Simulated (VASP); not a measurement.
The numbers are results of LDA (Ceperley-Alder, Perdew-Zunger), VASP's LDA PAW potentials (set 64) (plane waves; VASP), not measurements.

VASP input:

### POSCAR
```
Se
1
    2.7723329933     0.0000000000     0.0000000000
    0.0000000000     2.7723329933     0.0000000000
    0.0000000000     0.0000000000     2.7723329933
Se
1
Direct
  0.0000000000   0.0000000000   0.0000000000
```

### KPOINTS
```
K-points
0
Gamma
15 15 15
0 0 0
```

### INCAR
```
! general
SYSTEM =Se
PREC   =Accurate
ENCUT  =400
LREAL  =.FALSE.   ! projection in real space or not
LASPH  =.TRUE.   ! aspherical one-centre terms

! electronic loop
EDIFF  =1E-7
NELM   =100
ALGO   =Normal   ! blocked Davidson
LMAXMIX=4

! smearing
ISMEAR =-5

! ions
ISIF   =2   ! forces and stress, cell fixed

! output
LWAVE  =.FALSE.
LCHARG =.TRUE.
LORBIT =11   ! lm-projected
NEDOS  =601
```

POTCAR, in this order: Se (LDA.64 set). Program: vasp_std.

For a metal the tetrahedron method with Blöchl corrections gives inexact stress and forces.

### Question
Estimate the energy per atom (σ→0), band gap (on the k-mesh).

### Answer

```
Property                                                     Value
------------------------  ----------------------------------------
energy per atom (σ→0)                               -4.080 eV/atom
band gap (on the k-mesh)  none (metal, semimetal or under 0.01 eV)
```

**OSZICAR**
```
...
DAV:   5    -0.408139362317E+01   -0.29061E-06   -0.29319E-06  1967   0.995E-03    0.434E+00
DAV:   6    -0.408021305781E+01    0.11806E-02   -0.30084E-04  2359   0.152E-01    0.260E+00
DAV:   7    -0.407954356917E+01    0.66949E-03   -0.64098E-04  1932   0.225E-01    0.372E-02
DAV:   8    -0.407954410305E+01   -0.53388E-06   -0.20992E-05  2240   0.315E-02    0.910E-03
DAV:   9    -0.407954484617E+01   -0.74313E-06   -0.95933E-07  2170   0.707E-03    0.267E-03
DAV:  10    -0.407954472953E+01    0.11665E-06   -0.22645E-07  1960   0.290E-03    0.445E-04
DAV:  11    -0.407954473543E+01   -0.59072E-08   -0.36293E-09  1134   0.476E-04
   1 F= -.40795447E+01 E0= -.40795447E+01  d E =0.000000E+00
```

The structure comes from a computed database's Se entry (Pm-3m); how it stands against other phases isn't given here. It was relaxed first.
